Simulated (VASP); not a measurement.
Level of theory: PBE GGA, VASP's PBE PAW potentials (set 64) (plane waves; VASP 6.6.1).

A VASP calculation is set up with these files.

**KPOINTS**
```
Automatic
0
G
 10 10 10
0.5 0.5 0.5
```

### INCAR
```
ALGO = Normal
EDIFF = 1E-6
ENCUT = 300
GGA = PE
ISIF = 2
ISMEAR = -1
LASPH = .TRUE.
LCHARG = .FALSE.
LMAXMIX = 4
LREAL = .FALSE.
LWAVE = .FALSE.
NELM = 100
PREC = Accurate
SIGMA = 0.1
SYSTEM = CoSi
```

### POSCAR
```
CoSi
4.3366590
  1.0000000000   0.0000000000   0.0000000000
  0.0000000000   1.0000000000   0.0000000000
  0.0000000000   0.0000000000   1.0000000000
Co Si
4 4
Cartesian
  0.8541000000   0.6459000000   0.3541000000
  0.6459000000   0.3541000000   0.8541000000
  0.3541000000   0.8541000000   0.6459000000
  0.1459000000   0.1459000000   0.1459000000
  0.1565400000   0.3434600000   0.6565400000
  0.3434600000   0.6565400000   0.1565400000
  0.6565400000   0.1565400000   0.3434600000
  0.8434600000   0.8434600000   0.8434600000
```

POTCAR, in this order: Co Si (PBE.64 set). Program: vasp_std.

What VASP printed:

File OUTCAR:
```
 ion  position               nearest neighbor table
   1  0.854  0.646  0.354-   5 2.27   6 2.29   7 2.29   8 2.29   8 2.37   7 2.37   6 2.37   2 2.67
                             2 2.67   4 2.67   4 2.67   3 2.67   3 2.67
   2  0.646  0.354  0.854-   6 2.27   5 2.29   7 2.29   8 2.29   7 2.37   5 2.37   8 2.37   1 2.67
                             1 2.67   4 2.67   3 2.67   3 2.67   4 2.67
   3  0.354  0.854  0.646-   7 2.27   6 2.29   5 2.29   8 2.29   6 2.37   5 2.37   8 2.37   4 2.67
                             4 2.67   2 2.67   1 2.67   1 2.67   2 2.67
   4  0.146  0.146  0.146-   8 2.27   6 2.29   7 2.29   5 2.29   5 2.37   6 2.37   7 2.37   3 2.67
                             3 2.67   1 2.67   2 2.67   1 2.67   2 2.67
   5  0.157  0.343  0.657-   1 2.27   2 2.29   3 2.29   4 2.29   4 2.37   3 2.37   2 2.37   8 2.68
                             6 2.68   6 2.68   8 2.68   7 2.68   7 2.68
   6  0.343  0.657  0.157-   2 2.27   1 2.29   3 2.29   4 2.29   3 2.37   1 2.37   4 2.37   8 2.68
                             5 2.68   5 2.68   7 2.68   7 2.68   8 2.68
   7  0.657  0.157  0.343-   3 2.27   2 2.29   1 2.29   4 2.29   2 2.37   1 2.37   4 2.37   8 2.68
                             8 2.68   5 2.68   6 2.68   6 2.68   5 2.68
   8  0.843  0.843  0.843-   4 2.27   2 2.29   3 2.29   1 2.29   1 2.37   2 2.37   3 2.37   5 2.68
                             6 2.68   7 2.68   7 2.68   5 2.68   6 2.68
  LATTYP: Found a simple cubic cell.
 ALAT       =     4.3366590000
 Subroutine PRICEL returns:
 Original cell was already a primitive cell.
 Subroutine GETGRP returns: Found 12 space group operations
The static configuration has the point symmetry C_3 .
 The point group associated with its full space group is T   .
The dynamic configuration has the point symmetry C_3 .
 Subroutine INISYM returns: Found 12 space group operations
 Subroutine IBZKPT returns following result:
 Found     45 irreducible k-points:

 Following reciprocal coordinates:
            Coordinates               Weight
  0.050000  0.050000  0.050000      8.000000
  0.150000  0.050000  0.050000     24.000000
  0.250000  0.050000  0.050000     24.000000
  0.350000  0.050000  0.050000     24.000000
  0.450000  0.050000  0.050000     24.000000
  0.150000  0.150000  0.050000     24.000000
  0.250000  0.150000  0.050000     24.000000
 -0.150000  0.250000  0.050000     24.000000
  0.350000  0.150000  0.050000     24.000000
...
```

File OSZICAR:
```
       N       E                     dE             d eps       ncg     rms          rms(c)
DAV:   1     0.271595986018E+03    0.27160E+03   -0.15602E+04  2790   0.125E+03
DAV:   2    -0.362411408163E+02   -0.30784E+03   -0.29929E+03  2790   0.335E+02
DAV:   3    -0.594427350863E+02   -0.23202E+02   -0.22596E+02  3440   0.106E+02
DAV:   4    -0.603032523741E+02   -0.86052E+00   -0.85706E+00  3460   0.206E+01
DAV:   5    -0.603433395782E+02   -0.40087E-01   -0.40078E-01  3682   0.373E+00    0.292E+01
DAV:   6    -0.647184076566E+02   -0.43751E+01   -0.16714E+02  3929   0.141E+02    0.244E+01
DAV:   7    -0.545070946654E+02    0.10211E+02   -0.63848E+01  3776   0.996E+01    0.875E+00
DAV:   8    -0.545916830201E+02   -0.84588E-01   -0.36600E+00  3314   0.115E+01    0.294E+00
DAV:   9    -0.545001715546E+02    0.91511E-01   -0.30927E-01  4286   0.610E+00    0.116E+00
DAV:  10    -0.544939088908E+02    0.62627E-02   -0.24831E-02  4451   0.112E+00    0.245E-01
DAV:  11    -0.544933843659E+02    0.52452E-03   -0.19871E-03  4149   0.387E-01    0.989E-02
DAV:  12    -0.544933315554E+02    0.52811E-04   -0.20939E-04  3980   0.148E-01    0.262E-02
DAV:  13    -0.544933293556E+02    0.21998E-05   -0.43232E-05  4421   0.409E-02    0.349E-02
DAV:  14    -0.544933276370E+02    0.17186E-05   -0.18239E-05  3523   0.241E-02    0.126E-02
DAV:  15    -0.544933274266E+02    0.21039E-06   -0.13610E-06  2256   0.108E-02
   1 F= -.54493327E+02 E0= -.54460201E+02  d E =-.662531E-01
```

### OUTCAR
```
------------------------ aborting loop because EDIFF is reached ----------------------------------------
  FORCE on cell =-STRESS in cart. coord.  units (eV):
  Direction    XX          YY          ZZ          XY          YZ          ZX
  --------------------------------------------------------------------------------------
  Total        8.3026114      8.3026114      8.3026114      0.0000000     -0.0000000      0.0000000
  in kB      163.1020687    163.1020687    163.1020687      0.0000000     -0.0000000      0.0000000
  external PRESSURE =     163.1020687 kB  Pullay stress =       0.0000000 kB
  volume of cell :       81.56
      direct lattice vectors                 reciprocal lattice vectors
     4.336659000  0.000000000  0.000000000     0.230592260  0.000000000  0.000000000
     0.000000000  4.336659000  0.000000000     0.000000000  0.230592260  0.000000000
     0.000000000  0.000000000  4.336659000     0.000000000  0.000000000  0.230592260
 POSITION                                       TOTAL-FORCE (eV/Angst)
 -----------------------------------------------------------------------------------
      3.70394      2.80105      1.53561        -0.044981      0.044981     -0.044981
      2.80105      1.53561      3.70394         0.044981     -0.044981     -0.044981
      1.53561      3.70394      2.80105        -0.044981     -0.044981      0.044981
      0.63272      0.63272      0.63272         0.044981      0.044981      0.044981
      0.67886      1.48947      2.84719        -0.031203      0.031203     -0.031203
      1.48947      2.84719      0.67886         0.031203     -0.031203     -0.031203
      2.84719      0.67886      1.48947        -0.031203     -0.031203      0.031203
      3.65780      3.65780      3.65780         0.031203      0.031203      0.031203
 -----------------------------------------------------------------------------------
    total drift:                               -0.000001      0.000001     -0.000000
  FREE ENERGIE OF THE ION-ELECTRON SYSTEM (eV)
  ---------------------------------------------------
  free  energy   TOTEN  =       -54.4933274266 eV

  energy  without entropy=      -54.4270743597  energy(sigma->0) =      -54.46020089
```
(Selected blocks of OUTCAR.)

At this cut-off the stress carries a Pulay error, which pulls relaxed volumes low.

The structure is a computed database's CoSi entry (B20 type, space group P2_13) with its cell scaled to a compressed volume, which is the main cause of the large positive pressure; how it stands against other phases isn't given here. The cell was not relaxed at this level. The run is not spin-polarised, so no magnetic state was tried.
